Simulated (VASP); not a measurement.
# LiBiSe2 (P-1) in VASP: single point with PBE

Aim: the single point of LiBiSe2 with PBE.

All numbers are computed with VASP 6.6.1; they aren't measurements. Logs are shortened: lines on timing, memory, paths and dates and some standing lists are left out, and cuts for length are marked.

### 1 The cell of the first run

The typed cell holds 4 atoms: a = 7.016 Å, b = 7.041 Å, c = 7.028 Å, α = 34.59°, β = 33.58°, γ = 34.09°.

The cell was built by a generator and needn't be a form met in nature.

### 2 Single point, PBE (shear_xy strain -3.5%)

Input file INCAR:

```
SYSTEM = LiBiSe2
PREC     = Accurate       ! precision mode
ENCUT    = 520            ! plane-wave cutoff, eV
EDIFF    = 1E-6           ! SCF threshold, eV
ISMEAR   = -1             ! smearing method
SIGMA    = 0.02           ! smearing width, eV
LREAL    = .FALSE.        ! projectors in reciprocal space
LASPH    = .TRUE.         ! aspherical terms in the spheres
NELM     = 80             ! most SCF steps
ALGO     = Fast           ! electronic algorithm
ISIF     = 2              ! what is computed and relaxed
LWAVE    = .FALSE.        ! write WAVECAR
LCHARG   = .FALSE.        ! write CHGCAR
GGA      = PE             ! functional
NBANDS   = 23             ! bands
```

Input file KPOINTS:

```
Automatic mesh
0
G
  8 8 8
  0 0 0
```

Input file POSCAR:

```
LiBiSe2
1.0
    2.0389179730      1.1529315789      6.6134011388
   -2.0808998737      1.2256463639      6.6134011388
    0.0419819007     -2.3785779428      6.6134011388
Li Bi Se
1 1 2
Direct
    1.0000000000      0.0000000000      0.0000000000
    0.5000000000      0.5000000000      0.5000000000
    0.2610918559      0.2477121167      0.2542388813
    0.7389081441      0.7522878833      0.7457611187
```

Potentials or basis: VASP PAW PBE potentials, release 64 (Li_sv, Bi_d, Se).

Launch:

```sh
$ cat potpaw_PBE.64/Li_sv/POTCAR potpaw_PBE.64/Bi_d/POTCAR potpaw_PBE.64/Se/POTCAR > POTCAR
$ mpirun -np 1 vasp_std > vasp.out
```

OUTCAR:

```text
SYSTEM = LiBiSe2
   PREC = Accurate
   ENCUT = 520
   EDIFF = 1E-6
   ISMEAR = -1
   LREAL = .FALSE.
   LASPH = .TRUE.
   NELM = 80
   ISIF = 2
   GGA = PE

 ion  position               nearest neighbor table
   1  0.000  0.000  0.000-
   2  0.500  0.500  0.500-   3 2.94   4 2.94   4 2.95   3 2.95   4 2.96   3 2.96
   3  0.261  0.248  0.254-   2 2.94   2 2.95   2 2.96
   4  0.739  0.752  0.746-   2 2.94   2 2.95   2 2.96

  LATTYP: Found a triclinic cell.
 ALAT       =    13.4390362006
 B/A-ratio  =     0.6030562040
 C/A-ratio  =     0.9041162991
 COS(alpha) =     0.0019445723
 COS(beta)  =     0.6538240240
 COS(gamma) =     0.7543448527

  Lattice vectors:

 A1 = (   0.0419819007,  -2.3785779428, -13.2268022776)
 A2 = (   4.0778359460,   2.3058631578,  -6.6134011388)
 A3 = (  -6.0327901176,  -8.2159506223,  -6.6134011388)

Analysis of symmetry for initial positions (statically):
=====================================================================
 Subroutine PRICEL returns:
 Original cell was already a primitive cell.

 Routine SETGRP: Setting up the symmetry group for a
 triclinic supercell.

 Subroutine GETGRP returns: Found  2 space group operations
 (whereof  2 operations were pure point group operations)
 out of a pool of  2 trial point group operations.

The static configuration has the point symmetry S_2 .

Analysis of symmetry for dynamics (positions and initial velocities):
=====================================================================
 Subroutine PRICEL returns:
 Original cell was already a primitive cell.

 Routine SETGRP: Setting up the symmetry group for a
 triclinic supercell.

 Subroutine GETGRP returns: Found  2 space group operations
 (whereof  2 operations were pure point group operations)
 out of a pool of  2 trial point group operations.

The dynamic configuration has the point symmetry S_2 .

 Subroutine INISYM returns: Found  2 space group operations
 (whereof  2 operations are pure point group operations),
 and found     1 'primitive' translations

----------------------------------------------------------------------------------------

                                     Primitive cell

  volume of cell :      97.1798

  direct lattice vectors                    reciprocal lattice vectors
     2.038917973  1.152931579  6.613401139     0.245279055  0.144468932  0.050402709
    -2.080899874  1.225646364  6.613401139    -0.240330580  0.135897922  0.050402709
     0.041981901 -2.378577943  6.613401139    -0.004948475 -0.280366853  0.050402709

  length of vectors
     7.015947003  7.040555938  7.028262241     0.289090851  0.280655422  0.284904357

  position of ions in fractional coordinates (direct lattice)
     0.000000000  0.000000000  0.000000000
     0.500000000  0.500000000  0.500000000
     0.261091856  0.247712117  0.254238881
     0.738908144  0.752287883  0.745761119

  ion indices of the primitive-cell ions
   primitive index   ion index
                 1           1
                 2           2
                 3           3
                 4           4

----------------------------------------------------------------------------------------

 KPOINTS: Automatic mesh

Automatic generation of k-mesh.
 Grid dimensions read from file:
 generate k-points for:    8    8    8

 Generating k-lattice:

  Cartesian coordinates                     Fractional coordinates (reciprocal lattice)
     0.030659882  0.018058616  0.006300339     0.125000000  0.000000000 -0.000000000
    -0.030041322  0.016987240  0.006300339     0.000000000  0.125000000  0.000000000
    -0.000618559 -0.035045857  0.006300339     0.000000000 -0.000000000  0.125000000

  Length of vectors
     0.036136356  0.035081928  0.035613045

  Shift w.r.t. Gamma in fractional coordinates (k-lattice)
     0.000000000  0.000000000  0.000000000

 Subroutine IBZKPT returns following result:
 ===========================================

 Found    260 irreducible k-points:

 Following reciprocal coordinates:
            Coordinates               Weight
  0.000000  0.000000  0.000000      1.000000
  0.125000  0.000000 -0.000000      2.000000
  0.250000  0.000000 -0.000000      2.000000
  0.375000  0.000000 -0.000000      2.000000
  0.500000  0.000000 -0.000000      1.000000
 -0.000000  0.125000 -0.000000      2.000000
[... 16 lines left out ...]
  0.125000  0.375000 -0.000000      2.000000
  0.250000  0.375000 -0.000000      2.000000
 [... further k-points ...]
   k-points           NKPTS =    260   k-points in BZ     NKDIM =    260   number of bands    NBANDS=     23
   number of dos      NEDOS =    301   number of ions     NIONS =      4
   total plane-waves  NPLWV = 157464
   dimension x,y,z NGX =    54 NGY =   54 NGZ =   54
   dimension x,y,z NGXF=   108 NGYF=  108 NGZF=  108
   ions per type =               1   1   2
   NGX,Y,Z   is equivalent  to a cutoff of  12.80, 12.75, 12.77 a.u.
   NGXF,Y,Z  is equivalent  to a cutoff of  25.59, 25.50, 25.55 a.u.
 SYSTEM =  LiBiSe2
   PREC   = accura    normal or accurate (medium, high low for compatibility)
   ISTART =      0    job   : 0-new  1-cont  2-samecut
   ICHARG =      2    charge: 1-file 2-atom 10-const
   ISPIN  =      1    spin polarized calculation?
   LNONCOLLINEAR =      F non collinear calculations
   LSORBIT =      F    spin-orbit coupling
   LASPH  =      T    aspherical Exc in radial PAW
   ENCUT  =  520.0 eV  38.22 Ry    6.18 a.u.  13.05 13.09 13.07*2*pi/ulx,y,z
   NELM   =     80;   NELMIN=  2; NELMDL= -5     # of ELM steps
   EDIFF  = 0.1E-05   stopping-criterion for ELM
   LREAL  =      F    real-space projection
   EDIFFG = 0.1E-04   stopping-criterion for IOM
   NSW    =      0    number of steps for IOM
   IBRION =     -1    ionic relax: 0-MD 1-quasi-New 2-CG
   NFREE  =      0    steps in history (QN), initial steepest desc. (CG)
   ISIF   =      2    stress and relaxation
   ISYM   =      2    0-nonsym 1-usesym 2-fastsym
   POTIM  = 0.5000    time-step for ionic-motion
   TEBEG  =    0.0;   TEEND  =   0.0 temperature during run
   PSTRESS=    0.0 pullay stress
   NELECT =      30.0000    total number of electrons
   NUPDOWN=      -1.0000    fix difference up-down
   EMIN   =  10.00;   EMAX   =-10.00  energy-range for DOS
   EFERMI =   0.00;   METHOD = LEGACY
   ISMEAR =    -1;   SIGMA  =   0.02  broadening in eV -4-tet -1-fermi 0-gaus
   EFERMI_NEDOS =   21; number of points for ismear=-14 and -15
   IALGO  =     68    algorithm
   IMIX   =      4    mixing-type and parameters
     AMIX     =   0.40;   BMIX     =  1.00
     AMIX_MAG =   1.60;   BMIX_MAG =  1.00
  volume/ion in A,a.u.               =      24.29       163.95
  Fermi-wavevector in a.u.,A,eV,Ry     =   1.106428  2.090846 16.656021  1.224183
  Thomas-Fermi vector in A             =   2.242929
   LORBIT       =      0    0 simple, 1 ext, 2 COOP (PROOUT), +10 PAW based schemes
   GGA     = PE    functional components
   LHFCALC =     F    Hartree Fock is set to
   AEXX    =    0.0000 exact exchange contribution
   IVDW    =     0    specifies the selected vdW correction
   LEPSILON=     F    determine dielectric tensor
   LRPA    =     F    only Hartree local field effects (RPA)
 non-spin polarized calculation
 RMM-DIIS sequential band-by-band and
  energy-cutoff  :      520.00
  volume of cell :       97.18
 maximum number of plane-waves:      2641
 NGX is ok and might be reduce to    54
   NGX = 27   NGY = 27   NGZ = 27

 number of electron      29.9999996 magnetization

 Free energy of the ion-electron system (eV)
  ---------------------------------------------------
  ext. energy  EPLUGINS =         0.00000000
  ---------------------------------------------------
  free energy    TOTEN  =       -15.69335583 eV

  energy without entropy =      -15.69335583  energy(sigma->0) =      -15.69335583

 E-fermi :   4.4556     XC(G=0):  -9.2494

 val. band max:        3.9513246337   @ k =   0.5000   0.5000   0.5000
 cond. band min:       4.9865427687   @ k =   0.5000   0.5000   0.5000
 fundamental gap:      1.0352181350
 Fermi energy:         4.4556410069

 k-point     1 :       0.0000    0.0000    0.0000
  band No.  band energies     occupation
      1     -41.9671      2.00000
      2     -18.8996      2.00000
      3     -18.8931      2.00000
      4     -18.8867      2.00000
      5     -18.8785      2.00000
      6     -18.8733      2.00000
[... 15 lines left out ...]
     22      11.2950      0.00000
     23      11.4839      0.00000

 k-point     2 :       0.1250    0.0000   -0.0000
  band No.  band energies     occupation
      1     -41.9670      2.00000
      2     -18.8959      2.00000
      3     -18.8920      2.00000
      4     -18.8861      2.00000
      5     -18.8814      2.00000
      6     -18.8739      2.00000
[... 15 lines left out ...]
     22      10.9819      0.00000
     23      11.2690      0.00000

 k-point     3 :       0.2500    0.0000   -0.0000
  band No.  band energies     occupation
      1     -41.9669      2.00000
      2     -18.8985      2.00000
      3     -18.8874      2.00000
      4     -18.8841      2.00000
      5     -18.8798      2.00000
      6     -18.8743      2.00000
[... 15 lines left out ...]
     22      11.3716      0.00000
     23      11.5232      0.00000
[... 495 lines left out ...]
 k-point    23 :       0.1250    0.3750   -0.0000
  band No.  band energies     occupation
      1     -41.9669      2.00000
      2     -18.9044      2.00000
      3     -18.8855      2.00000
      4     -18.8833      2.00000
      5     -18.8798      2.00000
      6     -18.8699      2.00000
[... 15 lines left out ...]
     22      11.1742      0.00000
     23      12.4303      0.00000

 k-point    24 :       0.2500    0.3750   -0.0000
  band No.  band energies     occupation
      1     -41.9669      2.00000
      2     -18.9016      2.00000
      3     -18.8866      2.00000
      4     -18.8859      2.00000
      5     -18.8784      2.00000
      6     -18.8698      2.00000
[... 15 lines left out ...]
     22      11.7982      0.00000
     23      12.2687      0.00000

 [... further k-points ...]

------------------------ aborting loop because EDIFF is reached ----------------------------------------

  FORCE on cell =-STRESS in cart. coord.  units (eV):
  Direction    XX          YY          ZZ          XY          YZ          ZX
  --------------------------------------------------------------------------------------
  -------------------------------------------------------------------------------------
  Total        0.5401491      0.5619222      0.5238283      0.5582745      0.0136230      0.0089541
  in kB        8.9052894      9.2642565      8.6362134      9.2041183      0.2245983      0.1476246
  external PRESSURE =       8.9352531 kB  Pullay stress =       0.0000000 kB

 VOLUME and BASIS-vectors are now :
 -----------------------------------------------------------------------------
  energy-cutoff  :      520.00
  volume of cell :       97.18
      direct lattice vectors                 reciprocal lattice vectors
     2.038917973  1.152931579  6.613401139     0.245279055  0.144468932  0.050402709
    -2.080899874  1.225646364  6.613401139    -0.240330580  0.135897922  0.050402709
     0.041981901 -2.378577943  6.613401139    -0.004948475 -0.280366853  0.050402709

 POSITION                                       TOTAL-FORCE (eV/Angst)
 -----------------------------------------------------------------------------------
      0.00000      0.00000      0.00000         0.000000      0.000000      0.000000
      0.00000      0.00000      9.92010         0.000000      0.000000      0.000000
      0.02755     -0.00010      5.04631         0.003620     -0.000854      0.148040
     -0.02755      0.00010     14.79389        -0.003620      0.000854     -0.148040
 -----------------------------------------------------------------------------------
    total drift:                               -0.000000     -0.000000      0.000000

  FREE ENERGIE OF THE ION-ELECTRON SYSTEM (eV)
  ---------------------------------------------------
  free  energy   TOTEN  =       -15.6933558274 eV

  energy  without entropy=      -15.6933558274  energy(sigma->0) =      -15.69335583
```

It took 49 min on 1 thread of Intel Xeon Platinum 8559C (Emerald Rapids), shared host; peak memory 0.82 GiB.

Results:

- Free energy: -15.6934 eV
- Largest force: 0.148 eV/Å
- Band gap on the k mesh: 1.04 eV, direct

Forces in eV/Å, atoms in the order of the input:
```
Li   0.000  0.000  0.000
Bi   0.000  0.000  0.000
Se   0.004 -0.001  0.148
Se  -0.004  0.001 -0.148
```

Levels at points of the mesh, in eV from the valence-band top:
| k point | band 11 | band 12 | band 13 | band 14 | band 15 | band 16 | band 17 | band 18 | band 19 | band 20 |
| --- | --- | --- | --- | --- | --- | --- | --- | --- | --- | --- |
| (0.00, 0.00, 0.00) | -1.40 | -1.24 | -1.10 | -0.96 | -0.81 | 1.36 | 2.20 | 2.28 | 5.72 | 7.05 |
| (0.50, 0.00, 0.00) | -3.18 | -2.76 | -2.42 | -1.56 | -1.12 | 1.85 | 3.47 | 3.78 | 5.23 | 7.16 |
| (0.00, 0.50, 0.00) | -3.33 | -2.45 | -2.40 | -1.32 | -0.92 | 2.11 | 3.62 | 4.00 | 5.21 | 7.05 |
| (0.50, 0.50, 0.00) | -2.92 | -2.73 | -2.03 | -0.84 | -0.79 | 1.58 | 2.64 | 2.96 | 4.21 | 7.03 |
| (0.00, 0.00, 0.50) | -3.26 | -2.60 | -2.41 | -1.46 | -1.00 | 1.98 | 3.53 | 3.89 | 5.21 | 7.10 |
| (0.50, 0.00, 0.50) | -2.87 | -2.69 | -1.97 | -0.77 | -0.72 | 1.73 | 2.77 | 3.03 | 4.23 | 7.09 |
| (0.00, 0.50, 0.50) | -3.03 | -2.69 | -2.08 | -0.94 | -0.84 | 1.44 | 2.51 | 2.91 | 4.18 | 6.98 |
| (0.50, 0.50, 0.50) | -1.53 | -1.29 | -0.78 | -0.68 | 0.00 | 1.04 | 2.35 | 2.46 | 5.04 | 6.45 |

Caveat: the cutoff is under 1.25 times the usual one of these potentials, so pressure, stress and relaxed cells hold a basis-set (Pulay) error; spin-orbit coupling is left out, which as a rule narrows the gap of such compounds by several tenths of an eV. A k mesh can miss the band edges.
